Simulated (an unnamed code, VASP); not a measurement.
## Te2Mo in two plane-wave programs

One calculation is typed for both programs; each brings its own data sets. How far apart do they land? The cell is taken from a series of runs on this material, whose earlier steps may have relaxed, scaled, displaced or heated it; both programs get it as it stands.

Method: plane waves, with VASP 6.6.1 beside it; PBEsol, in the unnamed code.

**1. Set-up**

The cell holds 3 atoms: 1 Mo and 2 Te. Its edges and angles: a = 3.327 Å, b = 3.327 Å, c = 30.424 Å, α = 90.0°, β = 90.0°, γ = 120.0°. Vacuum lies along c.

As a file:

```
Mo Te
1.0
     3.32671    0.00000    0.00000
    -1.66336    2.88102    0.00000
     0.00000    0.00000   30.42400
Mo Te
1 2
Direct
  0.00000 0.00000 0.32869
  0.33333 0.66667 0.39144
  0.66667 0.33333 0.26593
```

**2. VASP: zone-centre phonons, PBEsol**

Second derivatives magnify differences that forces hide, and they need a tight electronic threshold.

Lines of VASP's logs that name or quote its potential files are left out.

INCAR

```
SYSTEM = Te2Mo
PREC = Accurate
ENCUT = 500
EDIFF = 1E-08
NELM = 120
ISMEAR = 1
SIGMA = 0.2
LREAL = .FALSE.
ALGO = Normal
GGA = PS
NBANDS = 19
LASPH = .TRUE.
LORBIT = 11
LWAVE = .FALSE.
LCHARG = .FALSE.
ISIF = 2
IBRION = 8
GGA_COMPAT = .FALSE.
NELMDL = -8
KPAR = 2
```

POSCAR

```
Te2Mo
1.0
    3.3267147423      0.0000000000      0.0000000000
   -1.6633573712      2.8810194779      0.0000000000
    0.0000000000      0.0000000000     30.4240000000
Mo Te
1 2
Direct
    0.0000000000      0.0000000000      0.3286878780
    0.3333333333      0.6666666667      0.3914426242
    0.6666666667      0.3333333333      0.2659331318
```

KPOINTS

```
Automatic mesh
0
Gamma
15 15 1
0 0 0
```

Potentials, in the order of the species: Mo_sv and Te (PBE family, release 64).

On the command line:

```sh
$ mpirun -np 2 vasp_std
```

Numbers of over 12 decimals in the logs are rounded to 6 here.

Log:

```text
[banner, memory and clock lines left out]
running    2 mpi-ranks, on    1 nodes
 distrk:  each k-point on    1 cores,    2 groups
 distr:  one band on    1 cores,    1 groups

 POSCAR found type information on POSCAR MoTe
 POSCAR found :  2 types and       3 ions
|                                                                             |
|               ----> ADVICE to this user running VASP <----                  |
|                                                                             |
|     You enforced a specific xc type in the INCAR file but a different       |
|     [... a line on the potential file left out ...]
|     I HOPE YOU KNOW WHAT YOU ARE DOING!                                     |
|                                                                             |

 LDA part: xc-table for (Slater+PW92), standard interpolation
 POSCAR, INCAR and KPOINTS ok, starting setup
 FFT: planning ... GRIDC
 FFT: planning ... GRID_SOFT
 FFT: planning ... GRID
 WAVECAR not read
 entering main loop
       N       E                     dE             d eps       ncg     rms          rms(c)
DAV:   1     0.130957680968E+03    0.13096E+03   -0.12151E+04  1458   0.977E+02
DAV:   2    -0.937957116768E+01   -0.14034E+03   -0.13765E+03  1425   0.195E+02
DAV:   3    -0.195876515161E+02   -0.10208E+02   -0.10099E+02  1442   0.466E+01
DAV:   4    -0.197879462473E+02   -0.20029E+00   -0.19968E+00  1522   0.670E+00
DAV:   5    -0.197902205078E+02   -0.22743E-02   -0.22729E-02  1436   0.788E-01
DAV:   6    -0.197902753452E+02   -0.54837E-04   -0.54834E-04  1547   0.976E-02
DAV:   7    -0.197902762271E+02   -0.88189E-06   -0.88191E-06  1458   0.115E-02
DAV:   8    -0.197902762523E+02   -0.25208E-07   -0.25179E-07  1568   0.148E-03    0.177E+01
DAV:   9    -0.192527079210E+02    0.53757E+00   -0.26604E+00  1104   0.103E+01    0.654E+00
DAV:  10    -0.192743570117E+02   -0.21649E-01   -0.34435E+00  1113   0.783E+00    0.390E+00
DAV:  11    -0.190469732509E+02    0.22738E+00   -0.14177E+00  1076   0.572E+00    0.162E+00
DAV:  12    -0.190530544834E+02   -0.60812E-02   -0.79353E-02  1237   0.146E+00    0.109E+00
DAV:  13    -0.190439755340E+02    0.90789E-02   -0.62862E-02  1146   0.147E+00    0.243E-01
DAV:  14    -0.190438046352E+02    0.17090E-03   -0.29780E-03  1186   0.366E-01    0.122E-01
[...]
DAV:  26    -0.190445549995E+02   -0.22109E-05   -0.51109E-08  1144   0.796E-04    0.104E-03
DAV:  27    -0.190445564420E+02   -0.14426E-05   -0.30430E-08  1003   0.796E-04    0.661E-04
DAV:  28    -0.190445568581E+02   -0.41603E-06   -0.60603E-09   998   0.430E-04    0.406E-04
DAV:  29    -0.190445571281E+02   -0.27007E-06   -0.30045E-09   940   0.265E-04    0.162E-04
DAV:  30    -0.190445571942E+02   -0.66093E-07   -0.29108E-11   876   0.124E-04    0.451E-05
DAV:  31    -0.190445572157E+02   -0.21471E-07    0.69013E-10   763   0.437E-05    0.430E-05
DAV:  32    -0.190445572262E+02   -0.10537E-07    0.75974E-10   779   0.254E-05    0.224E-05
DAV:  33    -0.190445572285E+02   -0.22751E-08    0.81984E-10   683   0.144E-05
   1 F= -.19044557E+02 E0= -.19048159E+02  d E =0.108054E-01
 Linear response reoptimize wavefunctions to high precision
DAV:   1    -0.190445572298E+02   -0.13160E-08    0.82007E-10   829   0.896E-06
DAV:   2    -0.190445572299E+02   -0.43656E-10    0.82577E-10   662   0.284E-06
 Linear response DOF=           4
 Linear response progress:
  Degree of freedom:   1/  4
       N       E                     dE             d eps       ncg     rms          rms(c)
RMM:   1    -0.770745110474E+00   -0.77075E+00    0.42041E+00  2614   0.211E+01
RMM:   2    -0.569008419947E+00    0.20174E+00   -0.30886E-01  3698   0.380E+00    0.116E-01
RMM:   3    -0.569603257189E+00   -0.59484E-03   -0.59450E-03  4789   0.511E-01    0.583E-02
RMM:   4    -0.568927485313E+00    0.67577E-03   -0.49029E-04  5418   0.139E-01    0.243E-02
RMM:   5    -0.568734302792E+00    0.19318E-03   -0.73157E-05  5529   0.459E-02    0.435E-03
RMM:   6    -0.568780500932E+00   -0.46198E-04   -0.18092E-05  5280   0.163E-02    0.185E-03
RMM:   7    -0.568791791807E+00   -0.11291E-04   -0.96987E-06  5503   0.706E-03    0.125E-03
RMM:   8    -0.568807860014E+00   -0.16068E-04   -0.67453E-07  4992   0.389E-03    0.682E-04
RMM:   9    -0.568813521570E+00   -0.56616E-05    0.85492E-07  5268   0.195E-03    0.906E-05
RMM:  10    -0.568813265370E+00    0.25620E-06    0.49384E-07  5744   0.101E-03    0.772E-05
RMM:  11    -0.568814105792E+00   -0.84042E-06    0.32815E-07  5586   0.569E-04    0.385E-05
RMM:  12    -0.568814989191E+00   -0.88340E-06    0.31315E-08  5430   0.348E-04    0.978E-06
RMM:  13    -0.568815183576E+00   -0.19438E-06    0.32542E-07  6017   0.184E-04    0.786E-06
RMM:  14    -0.568815411569E+00   -0.22799E-06   -0.63879E-08  5519   0.113E-04    0.227E-06
RMM:  15    -0.568815470093E+00   -0.58525E-07    0.14372E-07  5941   0.648E-05    0.150E-06
RMM:  16    -0.568815507948E+00   -0.37854E-07   -0.20229E-08  5894   0.388E-05    0.146E-06
RMM:  17    -0.568815498676E+00    0.92716E-08    0.31211E-08  4812   0.233E-05    0.253E-06
 first order change of Fermi-energy  -0.18100E-03
 force on displaced ion       1 direction 1 :  -9.015   0.000   0.000
 Linear response progress:
  Degree of freedom:   2/  4
       N       E                     dE             d eps       ncg     rms          rms(c)
RMM:   1    -0.934746905532E+00   -0.93475E+00    0.47053E+00  1067   0.217E+01
RMM:   2    -0.738837664102E+00    0.19591E+00   -0.32082E-01  1577   0.366E+00    0.142E-01
RMM:   3    -0.739059391410E+00   -0.22173E-03   -0.50197E-03  1911   0.507E-01    0.840E-02
RMM:   4    -0.738505848006E+00    0.55354E-03   -0.46367E-04  2167   0.136E-01    0.456E-02
RMM:   5    -0.738187421042E+00    0.31843E-03   -0.74667E-05  1930   0.497E-02    0.162E-02
RMM:   6    -0.738169609256E+00    0.17812E-04   -0.20335E-05  2270   0.202E-02    0.691E-03
RMM:   7    -0.738188787137E+00   -0.19178E-04   -0.59593E-06  1964   0.989E-03    0.425E-03
RMM:   8    -0.738193060849E+00   -0.42737E-05    0.17556E-06  2146   0.364E-03    0.309E-03
RMM:   9    -0.738191290630E+00    0.17702E-05    0.26601E-07  2294   0.138E-03    0.401E-03
RMM:  10    -0.738198236914E+00   -0.69463E-05   -0.32900E-07  2022   0.143E-03    0.869E-04
RMM:  11    -0.738198205190E+00    0.31724E-07    0.15835E-07  2296   0.497E-04    0.536E-04
RMM:  12    -0.738198598426E+00   -0.39324E-06   -0.24593E-07  2291   0.238E-04    0.365E-04
RMM:  13    -0.738198971959E+00   -0.37353E-06    0.44995E-08  2087   0.210E-04    0.939E-05
RMM:  14    -0.738199273646E+00   -0.30169E-06    0.82588E-09  2213   0.159E-04    0.415E-05
RMM:  15    -0.738199413344E+00   -0.13970E-06   -0.99074E-08  2217   0.117E-04    0.920E-05
RMM:  16    -0.738199293434E+00    0.11991E-06    0.54390E-08  1992   0.726E-05    0.470E-05
RMM:  17    -0.738199206972E+00    0.86462E-07   -0.17041E-08  2058   0.336E-05    0.535E-06
RMM:  18    -0.738199208591E+00   -0.16194E-08    0.49397E-09  2155   0.129E-05    0.309E-06
 first order change of Fermi-energy  -0.84183E-04
 force on displaced ion       1 direction 3 :   0.000   0.000 -15.703
 Linear response progress:
  Degree of freedom:   3/  4
       N       E                     dE             d eps       ncg     rms          rms(c)
RMM:   1    -0.372582309178E-01   -0.37258E-01   -0.18827E-02 10563   0.900E-01
RMM:   2    -0.338959048009E-01    0.33623E-02   -0.37495E-03  7287   0.290E-01    0.671E-02
RMM:   3    -0.339490928045E-01   -0.53188E-04   -0.27588E-04  7371   0.692E-02    0.373E-02
RMM:   4    -0.339533294907E-01   -0.42367E-05   -0.22916E-05  7623   0.215E-02    0.229E-02
RMM:   5    -0.339614795068E-01   -0.81500E-05   -0.71519E-06  7221   0.145E-02    0.242E-03
RMM:   6    -0.339562843671E-01    0.51951E-05   -0.37968E-07  7886   0.363E-03    0.775E-04
RMM:   7    -0.339538850698E-01    0.23993E-05    0.12983E-07  7883   0.956E-04    0.522E-04
RMM:   8    -0.339536191678E-01    0.26590E-06   -0.27008E-08  7435   0.366E-04    0.384E-04
RMM:   9    -0.339534174880E-01    0.20168E-06    0.92875E-10  7377   0.199E-04    0.640E-05
RMM:  10    -0.339534131634E-01    0.43246E-08   -0.86709E-09  8360   0.622E-05    0.310E-05
 first order change of Fermi-energy   0.94717E-04
 force on displaced ion       2 direction 1 :  -5.248   0.000  -0.001
 Linear response progress:
  Degree of freedom:   4/  4
       N       E                     dE             d eps       ncg     rms          rms(c)
RMM:   1    -0.974200377275E-01   -0.97420E-01    0.22447E-02  2525   0.116E+00
RMM:   2    -0.924328550118E-01    0.49872E-02   -0.65152E-03  1766   0.371E-01    0.208E-01
RMM:   3    -0.923594910456E-01    0.73364E-04   -0.88677E-04  1606   0.166E-01    0.184E-01
RMM:   4    -0.923464855697E-01    0.13005E-04   -0.23461E-04  1613   0.863E-02    0.108E-01
RMM:   5    -0.923773236495E-01   -0.30838E-04   -0.15751E-04  1614   0.714E-02    0.923E-02
RMM:   6    -0.923645478854E-01    0.12776E-04   -0.88547E-05  1590   0.568E-02    0.843E-03
RMM:   7    -0.923668511991E-01   -0.23033E-05   -0.86330E-06  1845   0.150E-02    0.799E-03
RMM:   8    -0.923631188315E-01    0.37324E-05   -0.82892E-07  1705   0.459E-03    0.357E-03
RMM:   9    -0.923643652612E-01   -0.12464E-05   -0.87799E-08  1723   0.167E-03    0.289E-03
RMM:  10    -0.923667715142E-01   -0.24063E-05   -0.17983E-08  1699   0.912E-04    0.676E-04
RMM:  11    -0.923675225661E-01   -0.75105E-06   -0.55416E-09  1732   0.357E-04    0.446E-04
RMM:  12    -0.923699810264E-01   -0.24585E-05   -0.51634E-08  1798   0.619E-04    0.560E-04
RMM:  13    -0.923702846825E-01   -0.30366E-06   -0.77863E-09  1868   0.141E-04    0.566E-04
RMM:  14    -0.923707755895E-01   -0.49091E-06   -0.24070E-08  1862   0.231E-04    0.628E-05
RMM:  15    -0.923709774188E-01   -0.20183E-06   -0.32144E-08  1893   0.120E-04    0.108E-04
RMM:  16    -0.923709772219E-01    0.19692E-09    0.14788E-08  1878   0.787E-05    0.803E-05
 first order change of Fermi-energy  -0.20421E+00
 force on displaced ion       2 direction 3 :  -0.000  -0.000 -10.422
 Linear response finished
```

Parts of OUTCAR (step 2):

```text
ion  position               nearest neighbor table
   1  0.000  0.000  0.329-   3 2.71   2 2.71   3 2.71   2 2.71   3 2.71   2 2.71
   2  0.333  0.667  0.391-   1 2.71   1 2.71   1 2.71
   3  0.667  0.333  0.266-   1 2.71   1 2.71   1 2.71

  LATTYP: Found a hexagonal cell.
 ALAT       =     3.3267147423
 C/A-ratio  =     9.1453588170

 Subroutine GETGRP returns: Found 12 space group operations
 (whereof  6 operations were pure point group operations)

The static configuration has the point symmetry C_3v.
 The point group associated with its full space group is D_3d.

 Found     27 irreducible k-points:

   k-points           NKPTS =     27   k-points in BZ     NKDIM =     27   number of bands    NBANDS=     19

   dimension x,y,z NGX =    24 NGY =   24 NGZ =  224
   dimension x,y,z NGXF=    48 NGYF=   48 NGZF=  448

   ENCUT  =  500.0 eV  36.75 Ry    6.06 a.u.   6.07  6.07 55.47*2*pi/ulx,y,z

   NELECT =      26.0000    total number of electrons

 k-points in reciprocal lattice and weights: Automatic mesh
   0.00000000  0.00000000  0.00000000       0.004
   0.06666667  0.00000000  0.00000000       0.027
   0.13333333  0.00000000  0.00000000       0.027
   0.20000000 -0.00000000  0.00000000       0.027
   0.26666667  0.00000000  0.00000000       0.027
   0.33333333  0.00000000  0.00000000       0.027
   0.40000000 -0.00000000  0.00000000       0.027
   0.46666667 -0.00000000  0.00000000       0.027
   0.06666667  0.06666667  0.00000000       0.027
[...]
0.33333333  0.26666667  0.00000000       0.053
   0.33333333  0.33333333  0.00000000       0.009

 average (electrostatic) potential at core
       1 -82.5687       2 -95.5272       3 -95.5272

  Total        2.2954651      2.2954651      0.0960710     -0.0000000      0.0000000     -0.0000000
  in kB       12.6125587     12.6125587      0.5278674     -0.0000000      0.0000000     -0.0000000
  external PRESSURE =       8.5843283 kB  Pullay stress =       0.0000000 kB

  energy-cutoff  :      500.00
  volume of cell :      291.59
      direct lattice vectors                 reciprocal lattice vectors
     3.326714742  0.000000000  0.000000000     0.300596858  0.173549677  0.000000000
    -1.663357371  2.881019478  0.000000000     0.000000000  0.347099354  0.000000000
     0.000000000  0.000000000 30.424000000     0.000000000  0.000000000  0.032868788

 POSITION                                       TOTAL-FORCE (eV/Angst)
 -----------------------------------------------------------------------------------
      0.00000      0.00000     10.00000         0.000000      0.000000      0.000000
     -0.00000      1.92068     11.90925         0.000000     -0.000000      0.027530
      1.66336      0.96034      8.09075        -0.000000      0.000000     -0.027530
 -----------------------------------------------------------------------------------
    total drift:                               -0.000000     -0.000000      0.000076

 Eigenvectors and eigenvalues of the dynamical matrix
 ----------------------------------------------------

   1 f  =    7.417309 THz    46.604328 2PiTHz  247.414801 cm-1    30.675512 meV
             X         Y         Z           dx          dy          dz
      0.000000  0.000000 10.000000    -0.000000    0.000000   -0.852689
     -0.000000  1.920680 11.909250    -0.000000   -0.000000    0.369406
      1.663357  0.960340  8.090750     0.000000   -0.000000    0.369406

   2 f  =    5.621723 THz    35.322330 2PiTHz  187.520508 cm-1    23.249569 meV
             X         Y         Z           dx          dy          dz
      0.000000  0.000000 10.000000    -0.816626    0.244537    0.000000
     -0.000000  1.920680 11.909250     0.354141   -0.106047   -0.000000
      1.663357  0.960340  8.090750     0.354141   -0.106047    0.000000

   3 f  =    5.621723 THz    35.322330 2PiTHz  187.520508 cm-1    23.249569 meV
             X         Y         Z           dx          dy          dz
      0.000000  0.000000 10.000000     0.244537    0.816626   -0.000000
     -0.000000  1.920680 11.909250    -0.106047   -0.354141   -0.000000
      1.663357  0.960340  8.090750    -0.106047   -0.354141    0.000000

   4 f  =    4.991022 THz    31.359514 2PiTHz  166.482563 cm-1    20.641198 meV
             X         Y         Z           dx          dy          dz
      0.000000  0.000000 10.000000    -0.000000    0.000000    0.000000
     -0.000000  1.920680 11.909250    -0.000000   -0.000000    0.707107
      1.663357  0.960340  8.090750     0.000000   -0.000000   -0.707107

   5 f  =    3.386362 THz    21.277140 2PiTHz  112.956879 cm-1    14.004862 meV
             X         Y         Z           dx          dy          dz
      0.000000  0.000000 10.000000    -0.000000   -0.000000    0.000000
     -0.000000  1.920680 11.909250     0.677390   -0.202838    0.000000
      1.663357  0.960340  8.090750    -0.677390    0.202838   -0.000000

   6 f  =    3.386362 THz    21.277140 2PiTHz  112.956878 cm-1    14.004862 meV
             X         Y         Z           dx          dy          dz
      0.000000  0.000000 10.000000    -0.000000   -0.000000    0.000000
     -0.000000  1.920680 11.909250    -0.202838   -0.677390    0.000000
      1.663357  0.960340  8.090750     0.202838    0.677390    0.000000

   7 f/i=    0.000630 THz     0.003957 2PiTHz    0.021007 cm-1     0.002604 meV
             X         Y         Z           dx          dy          dz
      0.000000  0.000000 10.000000    -0.521949    0.029885   -0.000000
     -0.000000  1.920680 11.909250    -0.601790    0.034456   -0.000000
      1.663357  0.960340  8.090750    -0.601790    0.034456   -0.000000

   8 f/i=    0.000630 THz     0.003957 2PiTHz    0.021007 cm-1     0.002604 meV
             X         Y         Z           dx          dy          dz
      0.000000  0.000000 10.000000    -0.029885   -0.521949   -0.000000
     -0.000000  1.920680 11.909250    -0.034456   -0.601790   -0.000000
      1.663357  0.960340  8.090750    -0.034456   -0.601790   -0.000000

   9 f/i=    0.002522 THz     0.015843 2PiTHz    0.084108 cm-1     0.010428 meV
             X         Y         Z           dx          dy          dz
      0.000000  0.000000 10.000000    -0.000000   -0.000000    0.522419
     -0.000000  1.920680 11.909250    -0.000000   -0.000000    0.602942
      1.663357  0.960340  8.090750    -0.000000   -0.000000    0.602942

 ELASTIC MODULI CONTR FROM IONIC RELAXATION (kBar)
 Direction    XX          YY          ZZ          XY          YZ          ZX
 --------------------------------------------------------------------------------
 XX        -102.1824    -54.7754   -201.8524      0.0000     73.9288     -0.0000
 YY         -54.7754   -102.1824   -201.8524      0.0000    -73.9288      0.0000
 ZZ        -201.8524   -201.8524   -519.1765      0.0000      0.0000      0.0000
 XY           0.0000      0.0000      0.0000    -23.7035      0.0000     67.7879
 YZ          73.9288    -73.9288      0.0000      0.0000   -230.5764      0.0000
 ZX          -0.0000      0.0000      0.0000     67.7879      0.0000   -193.8613
 --------------------------------------------------------------------------------
```

This run has no spin polarisation, so a moment on Mo, if there is one, isn't seen.

(Continued in part 2 of 2.)

[Lines on the potential files, build, host, timing and source positions are cut from VASP's logs without a mark.]

[Logs are printed without paths, hosts, clocks, repeated set-up lines and the standing remarks that a program may print on its own settings, such as how far it seeks lower states.]

[Hosts, paths, dates, database ids (printed as entryN), source tags and the programs' standing remarks are cut or masked in the printed files.]

[VASP runs that did not converge can be left out without a line of their own.]
